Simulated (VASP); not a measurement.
Here is a VASP 6.6.1 calculation.

Contents of INCAR:

```
SYSTEM = BPF2
PREC = Accurate
ENCUT = 520
EDIFF = 1E-6
ISMEAR = 0
SIGMA = 0.1
LREAL = .False.
LASPH = .True.
NELM = 100
ALGO = Fast
ISIF = 2
LWAVE = .False.
LCHARG = .False.
LDIPOL = .True.
IDIPOL = 3
DIPOL = 0.5 0.5 0.498
GGA = PE
IVDW = 12
NBANDS = 19
```

KPOINTS

```
Automatic mesh
0
Gamma
  9 9 1
  0 0 0
```

File POSCAR:

```
BPF2
1.0
    3.1190300000      0.0000000000      0.0000000000
   -1.5595150000      2.7011592152      0.0000000000
    0.0000000000      0.0000000000     32.0000000000
B P F
1 1 2
Direct
    0.3333333333      0.6666666667      0.5099479167
    0.6666666667      0.3333333333      0.4900520833
    0.3333333333      0.6666666667      0.5540104167
    0.6666666667      0.3333333333      0.4388020833
```

Potentials or basis: VASP PAW PBE potentials, release 64 (B, P, F).

Launch:

```console
$ cat potpaw_PBE.64/B/POTCAR potpaw_PBE.64/P/POTCAR potpaw_PBE.64/F/POTCAR > POTCAR
$ mpirun -np 1 vasp_std > vasp.out
```

(1) What does it give for the largest force?

(2) What does it give for the dispersion energy per atom?

Answers

(1) 1.149 eV/Å.

(2) -0.109 eV.

Timing: the PBE+D3(BJ) single point behind this (4 atoms in its input) took 38 s of wall time on one MPI rank of Intel Xeon 6975P-C (Granite Rapids). The host was shared with other jobs.
